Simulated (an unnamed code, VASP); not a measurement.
**Two plane-wave programs on RbLi**

```xyz
2
Lattice="3.4884 0.0000 0.0000 0.0000 3.4884 0.0000 0.0000 0.0000 4.5722" Properties=species:S:1:pos:R:3 pbc="T T T"
Rb    1.7442    1.7442    2.2861
Li    0.0000    0.0000    0.0000
```

Alike in both runs: task relaxation of cell and atoms; functional PBE; k mesh 6 × 6 × 4; occupations gaussian, width 0.1 eV; no spin polarisation.

|  | VASP | unnamed code |
| --- | --- | --- |
| version | VASP 6.6.1 | unnamed code |
| potentials or method | VASP PAW PBE potentials, release 64 (Rb_sv, Li_sv) | scalar-relativistic, plane waves, PAW |
| plane-wave cutoff (eV) | 600 | 420 |
| valence electrons in the cell | 12 | 12 |

|  | VASP | unnamed code | unnamed code less VASP |
| --- | --- | --- | --- |
| gap on the k mesh at the Fermi level, each at its own relaxed structure (eV) | none | none | - |
| relaxed volume (Å³/atom) | 48.20 | 51.77 | +3.570 |
| relaxed cell length with the largest relative difference (Å) | 4.290 | 4.503 | +0.2132 |
| energy change over the relaxation (meV/atom) | -412 | -452 | -39.5 |

A gap of «none» marks a metal or a gap that the smearing closes. One of these differences is far larger than is usual between the two programs; its cause wasn't traced.

Caveats: the cutoff is under 1.25 times the usual one of these potentials, so pressure, stress and relaxed cells hold a basis-set (Pulay) error (VASP); the volume moved by over 15 % (VASP).

How long it took:

- unnamed code: 7.1 s of wall time on 1 thread of an Intel Xeon 6975P-C (Granite Rapids), started by `dft run input.yaml --threads 1 --pin off --max-ram 2560MiB --backend cpu --events-out ev --progress --plain --runs-dir out`.

Each run was timed once on a shared host, so it is rough. The unnamed code's time covers its whole relaxation, of 11 steps. The unnamed code was a development build.
